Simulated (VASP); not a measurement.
All values below come from PBE GGA, VASP's PBE PAW potentials (set 64) (plane waves; VASP 6.6.1).

The input files of a VASP run:

### INCAR
```
! general
SYSTEM   =  SnTe
PREC     =  Accurate
ENCUT    =  400
LREAL    =  .FALSE.
LASPH    =  .TRUE.

! electronic loop
EDIFF    =  1E-6
NELM     =  100
ALGO     =  Normal
LMAXMIX  =  4

! smearing
ISMEAR   =  0
SIGMA    =  0.05

! functional
GGA      =  PE

! ions
ISIF     =  2

! output
LWAVE    =  .FALSE.
LCHARG   =  .FALSE.
```

File POSCAR:
```
SnTe
1.0
  0.0000000000   3.2496880000   3.1488870000
  3.2323180000   0.0000000000   3.1488870000
  3.2323180000   3.2496880000   0.0000000000
Sn Te
1 1
Cartesian
  0.0000000000   0.0000000000   0.0000000000
  3.3115356495   3.2496880000   3.1488870000
```

**KPOINTS**
```
Automatic mesh
0
Monkhorst-Pack
6 6 6
0 0 0
```

POTCAR, in this order: Sn_d Te (PBE.64 set). Program: vasp_std.

What VASP printed:

**OUTCAR**
```
 ion  position               nearest neighbor table
   1  0.000  0.000  0.000-   2 3.15   2 3.15   2 3.15   2 3.25   2 3.25   2 3.31
   2  0.488  0.512  0.512-   1 3.15   1 3.15   1 3.15   1 3.25   1 3.25   1 3.31
  LATTYP: Found a face centered orthorhombic cell.
 ALAT       =     6.2977740000
 B/A-ratio  =     1.0264953935
 C/A-ratio  =     1.0320116282
 Subroutine PRICEL returns:
 Original cell was already a primitive cell.
 Subroutine GETGRP returns: Found  4 space group operations
The static configuration has the point symmetry C_2v.
The dynamic configuration has the point symmetry C_2v.
 Subroutine INISYM returns: Found  4 space group operations
 Subroutine IBZKPT returns following result:
 Found    108 irreducible k-points:

 Following reciprocal coordinates:
            Coordinates               Weight
  0.083333  0.083333  0.083333      8.000000
  0.250000  0.083333  0.083333      8.000000
  0.416667  0.083333  0.083333      8.000000
 -0.416667  0.083333  0.083333      8.000000
 -0.250000  0.083333  0.083333      8.000000
 -0.083333  0.083333  0.083333      8.000000
  0.083333  0.250000  0.083333      8.000000
  0.250000  0.250000  0.083333      8.000000
  0.416667  0.250000  0.083333      8.000000
 -0.416667  0.250000  0.083333      8.000000
 -0.250000  0.250000  0.083333      8.000000
 -0.083333  0.250000  0.083333      8.000000
  0.083333  0.416667  0.083333      8.000000
  0.250000  0.416667  0.083333      8.000000
  0.416667  0.416667  0.083333      8.000000
 -0.416667  0.416667  0.083333      8.000000
 -0.250000  0.416667  0.083333      8.000000
 -0.083333  0.416667  0.083333      8.000000
  0.083333 -0.416667  0.083333      8.000000
  0.250000 -0.416667  0.083333      8.000000
  0.416667 -0.416667  0.083333      8.000000
 -0.416667 -0.416667  0.083333      8.000000
 -0.250000 -0.416667  0.083333      8.000000
 -0.083333 -0.416667  0.083333      8.000000
  0.083333 -0.250000  0.083333      8.000000
  0.250000 -0.250000  0.083333      8.000000
  0.416667 -0.250000  0.083333      8.000000
 -0.416667 -0.250000  0.083333      8.000000
 -0.250000 -0.250000  0.083333      8.000000
 -0.083333 -0.250000  0.083333      8.000000
  0.083333 -0.083333  0.083333      8.000000
  0.250000 -0.083333  0.083333      8.000000
  0.416667 -0.083333  0.083333      8.000000
 -0.416667 -0.083333  0.083333      8.000000
 -0.250000 -0.083333  0.083333      8.000000
 -0.083333 -0.083333  0.083333      8.000000
  0.083333  0.083333  0.250000      8.000000
  0.250000  0.083333  0.250000      8.000000
  0.416667  0.083333  0.250000      8.000000
 -0.416667  0.083333  0.250000      8.000000
   k-points           NKPTS =    108   k-points in BZ     NKDIM =    108   number of bands    NBANDS=     14
   number of dos      NEDOS =    301   number of ions     NIONS =      2
   total plane-waves  NPLWV =  27000
   dimension x,y,z NGX =    30 NGY =   30 NGZ =   30
   dimension x,y,z NGXF=    60 NGYF=   60 NGZF=   60
   ions per type =               1   1
   PREC   = accura    normal or accurate (medium, high low for compatibility)
   ISTART =      0    job   : 0-new  1-cont  2-samecut
   ICHARG =      2    charge: 1-file 2-atom 10-const
   ISPIN  =      1    spin polarized calculation?
   LNONCOLLINEAR =      F non collinear calculations
   LSORBIT =      F    spin-orbit coupling
   INIWAV =      1    electr: 0-lowe 1-rand  2-diag
   ENCUT  =  400.0 eV  29.40 Ry    5.42 a.u.   7.38  7.36  7.47*2*pi/ulx,y,z
   NELM   =    100;   NELMIN=  2; NELMDL= -5     # of ELM steps
   EDIFF  = 0.1E-05   stopping-criterion for ELM
   LREAL  =      F    real-space projection
...
```

OSZICAR:
```
       N       E                     dE             d eps       ncg     rms          rms(c)
DAV:   1     0.111786463149E+03    0.11179E+03   -0.84560E+03  3030   0.135E+03
DAV:   2     0.152812136932E+01   -0.11026E+03   -0.10851E+03  3246   0.324E+02
DAV:   3    -0.738502583618E+01   -0.89131E+01   -0.88648E+01  3864   0.916E+01
DAV:   4    -0.761095705081E+01   -0.22593E+00   -0.22586E+00  3480   0.160E+01
DAV:   5    -0.761997380221E+01   -0.90168E-02   -0.90167E-02  4128   0.293E+00    0.402E+00
DAV:   6    -0.755084558975E+01    0.69128E-01   -0.17841E-01  3576   0.305E+00    0.251E+00
DAV:   7    -0.755192231563E+01   -0.10767E-02   -0.58787E-02  3728   0.134E+00    0.855E-01
DAV:   8    -0.755275073567E+01   -0.82842E-03   -0.73631E-03  3270   0.807E-01    0.161E-01
DAV:   9    -0.755284681624E+01   -0.96081E-04   -0.68431E-04  3730   0.269E-01    0.409E-02
DAV:  10    -0.755287082226E+01   -0.24006E-04   -0.86673E-05  3162   0.767E-02    0.253E-02
DAV:  11    -0.755288010253E+01   -0.92803E-05   -0.33863E-05  3354   0.458E-02    0.183E-02
DAV:  12    -0.755288006643E+01    0.36099E-07   -0.19897E-06  3578   0.962E-03
   1 F= -.75528801E+01 E0= -.75528801E+01  d E =-.105021E-13
```

### OUTCAR
```
------------------------ aborting loop because EDIFF is reached ----------------------------------------
  FORCE on cell =-STRESS in cart. coord.  units (eV):
  Direction    XX          YY          ZZ          XY          YZ          ZX
  --------------------------------------------------------------------------------------
  Total       -0.3505630     -0.6301484      0.8683198      0.0000000      0.0000000      0.0000000
  in kB       -8.4905117    -15.2619691     21.0303962      0.0000000      0.0000000      0.0000000
  external PRESSURE =      -0.9073616 kB  Pullay stress =       0.0000000 kB
  volume of cell :       66.15
      direct lattice vectors                 reciprocal lattice vectors
     0.000000000  3.249688000  3.148887000    -0.154687750  0.153860924  0.158786263
     3.232318000  0.000000000  3.148887000     0.154687750 -0.153860924  0.158786263
     3.232318000  3.249688000  0.000000000     0.154687750  0.153860924 -0.158786263
 POSITION                                       TOTAL-FORCE (eV/Angst)
 -----------------------------------------------------------------------------------
      0.00000      0.00000      0.00000        -0.017995      0.000000      0.000000
      3.31154      3.24969      3.14889         0.017995      0.000000      0.000000
 -----------------------------------------------------------------------------------
    total drift:                               -0.000149     -0.000000      0.000000
  FREE ENERGIE OF THE ION-ELECTRON SYSTEM (eV)
  ---------------------------------------------------
  free  energy   TOTEN  =        -7.5528800664 eV

  energy  without entropy=       -7.5528800664  energy(sigma->0) =       -7.55288007
```
(Selected blocks of OUTCAR.)

### OUTCAR
```
 val. band max:        5.9514609691   @ k =   0.0833   0.4167   0.0833

 cond. band min:       6.5725297765   @ k =   0.0833   0.0833   0.4167


 Fermi energy:         6.1977020555

 k-point     1 :       0.0833    0.0833    0.0833
  band No.  band energies     occupation
      1     -15.6072      2.00000
      2     -15.6037      2.00000
      3     -15.5960      2.00000
      4     -15.5950      2.00000
      5     -15.5926      2.00000
      6      -6.0824      2.00000
      7       1.1167      2.00000
      8       4.1561      2.00000
      9       4.3729      2.00000
     10       4.5269      2.00000
     11       8.9144      0.00000
     12       9.0636      0.00000
     13       9.5920      0.00000
     14      11.0763      0.00000

 k-point     2 :       0.2500    0.0833    0.0833
  band No.  band energies     occupation
      1     -15.6078      2.00000
      2     -15.6033      2.00000
      3     -15.5966      2.00000
      4     -15.5936      2.00000
      5     -15.5917      2.00000
      6      -5.8045      2.00000
      7       0.1080      2.00000
      8       3.8547      2.00000
      9       4.5727      2.00000
     10       5.3238      2.00000
     11       7.5900      0.00000
     12       8.0698      0.00000
     13       9.2021      0.00000
     14      11.0721      0.00000

 k-point     3 :       0.4167    0.0833    0.0833
  band No.  band energies     occupation
      1     -15.6092      2.00000
      2     -15.6026      2.00000
      3     -15.5980      2.00000
      4     -15.5918      2.00000
      5     -15.5892      2.00000
      6      -5.2463      2.00000
      7      -1.2197      2.00000
      8       3.7675      2.00000
      9       4.6801      2.00000
     10       5.9436      2.00000
     11       6.6169      0.00000
     12       6.9550      0.00000
     13       8.2976      0.00000
     14      12.1523      0.00000

 k-point     4 :      -0.4167    0.0833    0.0833
  band No.  band energies     occupation
...
```

Unless said otherwise, spin-orbit coupling is left out, though it shifts the bands of the heavy elements here.

The compound is SnTe in the rock salt structure, which distorts at low temperature. The cell was not relaxed at this level: it is strained to an orthorhombic shape, and atoms are displaced from their ideal sites. The shifted mesh misses the L points, near which the band edges of SnTe lie, so the printed band edges give too large a gap. The run is one of a series of settings (KPOINTS 6×6×6 Monkhorst-Pack mesh against the base run), some of them coarse on purpose.
